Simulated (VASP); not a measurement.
Output of a VASP run:

**OSZICAR**
```
...
DAV:   6    -0.890387003118E+02    0.10052E+02   -0.40636E+01  2488   0.273E+01    0.647E+00
DAV:   7    -0.890125387101E+02    0.26162E-01   -0.33925E+00  2032   0.547E+00    0.425E+00
DAV:   8    -0.888692232929E+02    0.14332E+00   -0.78964E-01  2040   0.471E+00    0.113E+00
DAV:   9    -0.888440821338E+02    0.25141E-01   -0.13474E-01  2600   0.184E+00    0.285E-01
DAV:  10    -0.888495657737E+02   -0.54836E-02   -0.18301E-02  2400   0.487E-01    0.167E-01
DAV:  11    -0.888505664291E+02   -0.10007E-02   -0.36338E-03  2440   0.248E-01    0.693E-02
DAV:  12    -0.888510334700E+02   -0.46704E-03   -0.75081E-04  2408   0.120E-01    0.404E-02
DAV:  13    -0.888523532782E+02   -0.13198E-02   -0.61580E-04  2000   0.768E-02    0.259E-02
DAV:  14    -0.888530608200E+02   -0.70754E-03   -0.21364E-04  2056   0.595E-02    0.189E-02
DAV:  15    -0.888536938637E+02   -0.63304E-03   -0.12153E-04  2048   0.712E-02    0.127E-02
DAV:  16    -0.888538082420E+02   -0.11438E-03   -0.30035E-05  1568   0.389E-02    0.641E-03
DAV:  17    -0.888539483569E+02   -0.14011E-03   -0.16826E-05  1408   0.238E-02    0.552E-03
DAV:  18    -0.888540164401E+02   -0.68083E-04   -0.56810E-06  1344   0.135E-02    0.315E-03
DAV:  19    -0.888540877508E+02   -0.71311E-04   -0.66987E-06  1392   0.106E-02    0.262E-03
DAV:  20    -0.888541422839E+02   -0.54533E-04   -0.41663E-06  1352   0.895E-03    0.200E-03
DAV:  21    -0.888541673242E+02   -0.25040E-04   -0.20682E-06  1368   0.747E-03    0.732E-04
DAV:  22    -0.888541800117E+02   -0.12688E-04   -0.11541E-06  1320   0.466E-03    0.572E-04
DAV:  23    -0.888541921615E+02   -0.12150E-04   -0.87460E-07  1288   0.370E-03    0.262E-04
DAV:  24    -0.888541935148E+02   -0.13533E-05   -0.42107E-07  1336   0.271E-03
   1 F= -.88854194E+02 E0= -.88854194E+02  d E =-.888542E+02
       N       E                     dE             d eps       ncg     rms          rms(c)
DAV:   1    -0.888542451120E+02   -0.52951E-04   -0.17660E-01  1848   0.158E+00    0.476E-02
DAV:   2    -0.888546120237E+02   -0.36691E-03   -0.39662E-03  2288   0.283E-01    0.205E-02
DAV:   3    -0.888546081310E+02    0.38926E-05   -0.98263E-05  2076   0.486E-02    0.164E-02
DAV:   4    -0.888545982717E+02    0.98593E-05   -0.14708E-05  1376   0.263E-02
   2 F= -.88854598E+02 E0= -.88854598E+02  d E =-.404757E-03
       N       E                     dE             d eps       ncg     rms          rms(c)
DAV:   1    -0.888531395437E+02    0.14686E-02   -0.84001E-01  1816   0.344E+00    0.105E-01
DAV:   2    -0.888548575616E+02   -0.17180E-02   -0.18740E-02  2288   0.628E-01    0.443E-02
DAV:   3    -0.888548440389E+02    0.13523E-04   -0.52384E-04  2528   0.108E-01    0.359E-02
DAV:   4    -0.888547985313E+02    0.45508E-04   -0.58763E-05  1900   0.519E-02    0.167E-02
DAV:   5    -0.888547849487E+02    0.13583E-04   -0.43147E-05  1764   0.497E-02    0.756E-03
DAV:   6    -0.888547888122E+02   -0.38636E-05   -0.44697E-05  1796   0.383E-02
   3 F= -.88854789E+02 E0= -.88854789E+02  d E =-.595297E-03
       N       E                     dE             d eps       ncg     rms          rms(c)
DAV:   1    -0.888547388110E+02    0.46138E-04   -0.47578E-02  1836   0.819E-01    0.244E-02
DAV:   2    -0.888548400900E+02   -0.10128E-03   -0.10731E-03  2224   0.151E-01    0.114E-02
DAV:   3    -0.888548405870E+02   -0.49702E-06   -0.28251E-05  1700   0.256E-02    0.905E-03
DAV:   4    -0.888548400513E+02    0.53569E-06   -0.39521E-06  1268   0.158E-02
   4 F= -.88854840E+02 E0= -.88854840E+02  d E =-.646537E-03
```

File OUTCAR:
```
------------------------ aborting loop because EDIFF is reached ----------------------------------------
  FORCE on cell =-STRESS in cart. coord.  units (eV):
  Direction    XX          YY          ZZ          XY          YZ          ZX
  --------------------------------------------------------------------------------------
  Total       -5.0898692     -4.3567543     -4.1627853      0.0000000      0.0000000      0.0000000
  in kB      -12.1112931    -10.3668536     -9.9053061      0.0000000      0.0000000      0.0000000
  external PRESSURE =     -10.7944843 kB  Pullay stress =       0.0000000 kB
  volume of cell :      673.33
      direct lattice vectors                 reciprocal lattice vectors
     4.168898229  0.000000000  0.000000000     0.239871531  0.000000000  0.000000000
     0.000000000  5.895712809  0.000000000     0.000000000  0.169614775  0.000000000
     0.000000000  0.000000000 27.394859339     0.000000000  0.000000000  0.036503199
 POSITION                                       TOTAL-FORCE (eV/Angst)
 -----------------------------------------------------------------------------------
      0.00000      0.00000      8.59430        -0.000000      0.000000     -0.026099
      2.08445      2.94786     10.41322        -0.000000      0.000000     -0.016659
      0.00000      0.00000     12.73283        -0.000000      0.000000     -0.011160
      2.08445      2.94786     14.66203        -0.000000      0.000000      0.011160
      0.00000      0.00000     16.98164        -0.000000      0.000000      0.016659
      2.08445      2.94786     18.80056        -0.000000      0.000000      0.026099
      2.08445      1.39339      8.59789        -0.000000      0.007565      0.017898
      0.00000      1.42127     10.46383        -0.000000      0.013948      0.014075
      0.00000      4.47444     10.46383        -0.000000     -0.013948      0.014075
      2.08445      4.50233      8.59789         0.000000     -0.007565      0.017898
      2.08445      1.46997     12.68343         0.000000      0.001776      0.015710
      0.00000      1.47788     14.71143        -0.000000     -0.001776     -0.015710
      0.00000      4.41783     14.71143        -0.000000      0.001776     -0.015710
      2.08445      4.42574     12.68343        -0.000000     -0.001776      0.015710
      2.08445      1.52658     16.93103        -0.000000     -0.013948     -0.014075
      0.00000      1.55447     18.79697        -0.000000     -0.007565     -0.017898
      0.00000      4.34124     18.79697        -0.000000      0.007565     -0.017898
      2.08445      4.36913     16.93103        -0.000000      0.013948     -0.014075
 -----------------------------------------------------------------------------------
    total drift:                                0.000000      0.000000      0.000000
  FREE ENERGIE OF THE ION-ELECTRON SYSTEM (eV)
  ---------------------------------------------------
  free  energy   TOTEN  =       -88.8548400513 eV

  energy  without entropy=      -88.8548400513  energy(sigma->0) =      -88.85484005

 reached required accuracy - stopping structural energy minimisation
```
(Selected blocks of OUTCAR.)

POSCAR:
```
PbF2(110) slab
1
    4.1688982290    -0.0000000000    -0.0000000000
   -0.0000000000     5.8957128090     0.0000000000
    0.0000000000     0.0000000000    27.3948593387
Pb F
6 12
Direct
  0.0000000000   0.0000000000   0.3136546757
  0.5000000000   0.5000000000   0.3800137643
  0.0000000000   0.0000000000   0.4648680173
  0.5000000000   0.5000000000   0.5351319827
  0.0000000000   0.0000000000   0.6199862357
  0.5000000000   0.5000000000   0.6863453243
  0.5000000000   0.2369283232   0.3138755387
  0.0000000000   0.2412307409   0.3819852003
  0.0000000000   0.7587692591   0.3819852003
  0.5000000000   0.7630716768   0.3138755387
  0.5000000000   0.2495041978   0.4628239859
  0.0000000000   0.2504958022   0.5371760141
  0.0000000000   0.7495041978   0.5371760141
  0.5000000000   0.7504958022   0.4628239859
  0.5000000000   0.2587692591   0.6180147997
  0.0000000000   0.2630716768   0.6861244613
  0.0000000000   0.7369283232   0.6861244613
  0.5000000000   0.7412307409   0.6180147997
```

### Question
Write an INCAR and KPOINTS that could have produced this output.

### Answer
One answer among several that fit: the input of the run itself, PBEsol GGA, plane waves, VASP's PBE PAW potentials (set 64).

### INCAR
```
SYSTEM  =  PbF2(110) slab
PREC  =  Normal; ENCUT  =  450; LREAL  =  Auto
LASPH  =  T
EDIFF  =  1E-5; NELM  =  100; NELMIN  =  4
ALGO  =  Normal; LMAXMIX  =  4
ISMEAR  =  0; SIGMA  =  0.05
GGA  =  PS
IBRION  =  2; NSW  =  120; ISIF  =  2
EDIFFG  =  -0.03
LWAVE  =  T; LCHARG  =  F
DIPOL  =  0.5 0.5 0.5
LDIPOL  =  T; IDIPOL  =  3
```

**KPOINTS**
```
Automatic mesh
0
Gamma
5 4 1
0 0 0
```

POTCAR, in this order: Pb_d F (PBE.64 set). Program: vasp_std.

At this cut-off the stress carries a Pulay error, which pulls relaxed volumes low.

The cell is a thin slab with vacuum, built from PbF2 (fluorite, the β form): (110) face.
